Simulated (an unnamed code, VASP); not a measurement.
# H30C41O6 (amorphous poly(ether ketone) at 400 K): VASP beside the unnamed code, part 2 of 2

Aim: how closely do two programs agree when they are given the same cell, functional and k mesh? Of the first pair: The structure shown is the start of the unnamed-code relaxation below; VASP solves that cell, so the two are compared at the walk's first step.

VASP 6.6.1 and the unnamed code.

So far. Step 3 (VASP: single point, PBE with D3(BJ), start cell, pair 1): The run ends at a pressure of 0.74 GPa, with forces up to 3.9 eV/Å.

## (4) Differences

Known differences besides the potentials themselves: the cutoff is 420 eV in the unnamed code and 520 eV in VASP (PREC = Accurate, projectors in real space). Total energies have different zeros and are not compared.

Forces on 10 of the 154 atoms, those with the largest forces and the largest differences (eV/Å; atoms numbered as in POSCAR):

| atom | unnamed code x, y, z | VASP x, y, z |
| --- | --- | --- |
| C3 | 1.075, -1.600, 3.356 | 1.099, -1.602, 3.319 |
| C7 | 1.453, -1.338, -2.846 | 1.408, -1.316, -2.826 |
| C21 | 1.260, 0.376, 0.252 | 1.677, 0.286, 0.015 |
| C25 | 1.470, 3.157, -1.220 | 1.412, 3.092, -1.197 |
| C26 | -0.998, -3.565, -0.539 | -0.982, -3.555, -0.573 |
| C40 | 2.664, -0.681, 2.875 | 2.649, -0.678, 2.847 |
| C55 | 3.480, 0.603, 0.007 | 3.502, 0.612, 0.028 |
| C78 | 2.401, 2.459, -1.286 | 2.408, 2.473, -1.281 |
| O85 | -1.145, 0.283, 0.520 | -1.588, 0.381, 0.767 |
| O89 | 0.749, -0.070, 1.357 | 1.046, 0.058, 1.727 |

The forces differ by 74 meV/Å r.m.s., which is 7.2 % of the r.m.s. force of 1.019 eV/Å (both taken over all components).

## (5) the unnamed code: relaxation, PBE with D3(BJ)

This run makes the geometry at which the two programs are then compared.

The structure compared here is the end of the unnamed-code relaxation.

This is the run of step 2 again, met here at its other cell.

## (6) VASP: single point, PBE with D3(BJ), relaxed atoms in a fixed cell, pair 2

The same cell, functional, mesh and smearing now go to VASP, with its own data sets.

The input, INCAR:

```
SYSTEM = H30C41O6
PREC = Accurate
ENCUT = 520
EDIFF = 1E-06
NELM = 120
ISMEAR = 0
SIGMA = 0.025
LREAL = Auto
ALGO = Normal
GGA = PE
IVDW = 12
NBANDS = 337
LORBIT = 11
LWAVE = .FALSE.
LCHARG = .FALSE.
ISIF = 2
LASPH = .TRUE.
GGA_COMPAT = .FALSE.
EFERMI = MIDGAP
```

The input, POSCAR:

```
H30C41O6
1.0
   12.1484600000      0.0000000000      0.0000000000
    0.0000000000     12.1484600000      0.0000000000
    0.0000000000      0.0000000000     12.1484600000
C O H
82 12 60
Direct
    0.2395600000      0.4094500000      0.2033000000
    0.3104100000      0.3443900000      0.2812200000
    0.4093400000      0.2967200000      0.2449700000
    0.4770800000      0.2392600000      0.3169800000
    0.4498600000      0.2300400000      0.4290400000
    0.3497900000      0.2750300000      0.4654300000
    0.2809500000      0.3301400000      0.3918400000
    0.5293400000      0.1727700000      0.5036800000
    0.5491300000      0.2180200000      0.6156300000
    0.5237300000      0.3275500000      0.6415200000
    0.5491000000      0.3725500000      0.7435500000
    0.5984400000      0.3061700000      0.8234800000
    0.6248300000      0.1961900000      0.7997600000
    0.6019800000      0.1537800000      0.6963800000
    0.6013700000      0.4493100000      0.9587100000
    0.6873800000      0.5178400000      0.9915100000
    0.6643100000      0.6242800000      0.0272200000
    0.5552400000      0.6621200000      0.0326000000
    0.4695600000      0.5904000000      0.0025300000
    0.4918000000      0.4847000000      0.9649600000
    0.5271400000      0.7714200000      0.0821000000
    0.6093000000      0.8614700000      0.0770600000
    0.6178700000      0.9354500000      0.1657200000
    0.6963700000      0.0183900000      0.1649100000
    0.7656000000      0.0302700000      0.0732800000
    0.7536300000      0.9618500000      0.9813600000
    0.6773300000      0.8767500000      0.9849400000
    0.9302900000      0.1165300000      0.0086000000
    0.9917500000      0.0223700000      0.9837400000
    0.0784200000      0.0304700000      0.9094200000
[... 118 atom lines left out ...]
    0.2511100000      0.8551600000      0.1109300000
    0.9436500000      0.7130400000      0.2218600000
    0.9434700000      0.5907700000      0.0580700000
    0.1819300000      0.9942200000      0.2273600000
    0.2606000000      0.8881600000      0.2944500000
    0.1617000000      0.9673000000      0.3708700000
```

The input, KPOINTS:

```
Automatic mesh
0
Gamma
1 1 1
0 0 0
```

The projector-augmented-wave data sets are C, O and H (PBE family, release 64).

On the command line:

```
$ export OMP_NUM_THREADS=3
$ mpirun -np 1 vasp_gam
```

Numbers of over 12 decimals in the logs are rounded to 6 here.

Log:

```text
[... set-up lines as in an earlier step ...]
 entering main loop
       N       E                     dE             d eps       ncg     rms          rms(c)
DAV:   1     0.333882665767E+04    0.33388E+04   -0.24213E+05   690   0.127E+03
DAV:   2    -0.734007037525E+03   -0.40728E+04   -0.38743E+04   859   0.298E+02
DAV:   3    -0.111539014689E+04   -0.38138E+03   -0.37692E+03   828   0.933E+01
DAV:   4    -0.112532489618E+04   -0.99347E+01   -0.98911E+01   836   0.169E+01
[...]
DAV:  18    -0.103680167403E+04    0.38465E-05   -0.21266E-05   828   0.121E-02    0.494E-03
DAV:  19    -0.103680167261E+04    0.14226E-05   -0.42699E-06   788   0.610E-03    0.224E-03
DAV:  20    -0.103680167238E+04    0.22843E-06   -0.15630E-06   548   0.337E-03
   1 F= -.10471764E+04 E0= -.10471764E+04  d E =0.000000E+00
```

Parts of OUTCAR (step 6):

```text
  FREE ENERGIE OF THE ION-ELECTRON SYSTEM (eV)
  ---------------------------------------------------
  free  energy   TOTEN  =     -1047.1763636177 eV

  energy  without entropy=    -1047.1763636177  energy(sigma->0) =    -1047.17636362
```

The run ends at a pressure of -0.11 GPa, with forces up to 0.45 eV/Å.

## (7) Comparison

Both answers:

| quantity | unnamed code | VASP | difference |
| --- | --- | --- | --- |
| gap on the k mesh (eV) | 2.564 | 2.559 | +0.005 |

Forces on 7 of the 154 atoms, those with the largest forces and the largest differences (eV/Å; atoms numbered as in POSCAR):

| atom | unnamed code x, y, z | VASP x, y, z |
| --- | --- | --- |
| C49 | 0.004, 0.004, -0.013 | 0.080, -0.160, -0.402 |
| C62 | -0.005, -0.026, 0.022 | -0.171, -0.327, 0.258 |
| O83 | -0.005, -0.007, 0.005 | 0.221, -0.349, -0.135 |
| O85 | 0.001, 0.001, -0.002 | -0.390, 0.056, 0.204 |
| O89 | 0.001, -0.002, 0.005 | -0.074, 0.170, 0.412 |
| O91 | 0.007, 0.008, 0.003 | 0.175, 0.332, -0.242 |
| O93 | 0.002, 0.007, 0.000 | -0.213, -0.377, 0.038 |

The forces differ by 74 meV/Å r.m.s., where the r.m.s. force is 0.007 eV/Å in the unnamed code and 0.074 eV/Å in VASP: the atoms lie near their places of rest in the unnamed code, so a percentage would say little (all taken over all components). A gap on the mesh is an upper bound, since the band edges may lie between its points.

## (8) Results

```yaml
r_m_s_force_difference_single_point_pbe_with_d3_bj_start_cell_pair_1: 7.2 % of the r.m.s. force
r_m_s_force_difference_single_point_pbe_with_d3_bj_relaxed_atoms_in_a_fixed_cell_pair_2: 74 meV/Å
```

**Reading.** The r.m.s. force difference is 74 meV/Å (single point, PBE with D3(BJ), relaxed atoms in a fixed cell, pair 2), beyond the 12 meV/Å picked in this series as the mark of a large difference. What causes the difference of the single point, PBE with D3(BJ), start cell, pair 1 pair stays open here. What causes the difference of the single point, PBE with D3(BJ), relaxed atoms in a fixed cell, pair 2 pair stays open here. Such differences can come from data sets, numerical settings and the points named under the comparisons, not from the functional's error against experiment.

[Lines on the potential files, build, host, timing and source positions are cut from VASP's logs without a mark.]

[Logs are printed without paths, hosts, clocks, repeated set-up lines and the standing remarks that a program may print on its own settings, such as how far it seeks lower states.]

[Hosts, paths, dates, database ids (printed as entryN), source tags and the programs' standing remarks are cut or masked in the printed files.]

[VASP runs that did not converge can be left out without a line of their own.]
